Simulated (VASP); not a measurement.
OSZICAR of a VASP run on TlCl (CsCl type):

### OSZICAR
```
       N       E                     dE             d eps       ncg     rms          rms(c)
DAV:   1     0.100793775166E+03    0.10079E+03   -0.85872E+03  1168   0.102E+03
DAV:   2    -0.869629934835E+00   -0.10166E+03   -0.98845E+02  1352   0.243E+02
DAV:   3    -0.658588505942E+01   -0.57163E+01   -0.56922E+01  1248   0.505E+01
DAV:   4    -0.664376741126E+01   -0.57882E-01   -0.57866E-01  1248   0.615E+00
DAV:   5    -0.664470880776E+01   -0.94140E-03   -0.94138E-03  1264   0.790E-01    0.352E+00
DAV:   6    -0.622026793395E+01    0.42444E+00   -0.69195E-01  1248   0.533E+00    0.232E+00
DAV:   7    -0.619332342788E+01    0.26945E-01   -0.18191E-01  1184   0.217E+00    0.162E+00
DAV:   8    -0.619195847034E+01    0.13650E-02   -0.12424E-02  1236   0.673E-01    0.886E-01
DAV:   9    -0.619173287129E+01    0.22560E-03   -0.67821E-03  1152   0.710E-01    0.211E-01
DAV:  10    -0.619158619640E+01    0.14667E-03   -0.11957E-03  1196   0.212E-01    0.781E-02
DAV:  11    -0.619173938103E+01   -0.15318E-03   -0.25833E-04  1168   0.110E-01    0.184E-02
DAV:  12    -0.619173747727E+01    0.19038E-05   -0.38082E-05  1248   0.384E-02    0.638E-03
DAV:  13    -0.619173874776E+01   -0.12705E-05   -0.63230E-06  1064   0.124E-02    0.749E-03
DAV:  14    -0.619173811320E+01    0.63456E-06   -0.78772E-07   812   0.704E-03
   1 F= -.61917381E+01 E0= -.61917381E+01  d E =-.240269E-11  mag=     0.0000     0.0000    -0.0000
```

Problem. Which electronic solver shows in the log?

Solution. It is blocked Davidson (ALGO = Normal, or the opening steps of other solvers). The INCAR had ALGO = Normal.

Problem. How was spin treated?

Solution. With non-collinear spinors: mag has three components.

Problem. Can the final energy be trusted as converged?

Solution. Self-consistency was reached. It stopped with EDIFF = 1E-6, NELM = 100 (PBE GGA with spin-orbit coupling, plane waves, VASP's PBE PAW potentials (set 64)).

The compound is TlCl in the CsCl type structure. The cell was not relaxed at this level. The run is one of a series of settings (GGA_COMPAT = .FALSE., LSORBIT = .TRUE., MAGMOM = 0 0 0 0 0 0, program vasp_ncl against the base run), some of them coarse on purpose.
